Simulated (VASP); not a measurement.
Input:

```
CELL_PARAMETERS angstrom
      0.00000     3.15726     3.31443
      3.20580     0.00000     3.31443
      3.20580     3.15726     0.00000
ATOMIC_POSITIONS crystal
  Sn 0.00000 0.00000 0.00000
  Sn 0.24505 0.25495 0.25495
```

These are PBE GGA, VASP's PBE PAW potentials (set 64) (plane waves; VASP 6.6.1) values and carry that method's errors. Numerical set-up: 400 eV cut-off, 7×7×7 Γ-centred mesh, Gaussian smearing of 0.050 eV, potentials Sn_d.

**Question.** Which forces act on the atoms, in eV/Å?

**Answer.** 
```tsv
atom	Fx	Fy	Fz
Sn1	0.263	0.000	0.000
Sn2	-0.263	0.000	0.000
```

**Question.** Give the stress tensor in GPa (positive for a compressed cell).

**Answer.** 
```
 4.35   0.00   0.00
 0.00   4.78  -0.81
 0.00  -0.81   3.27
```
The pressure is its mean diagonal, 4.13 GPa.

The compound is Sn in the diamond structure, grey tin, stable below 13 °C. The cell was not relaxed at this level, atoms are displaced from their ideal sites.
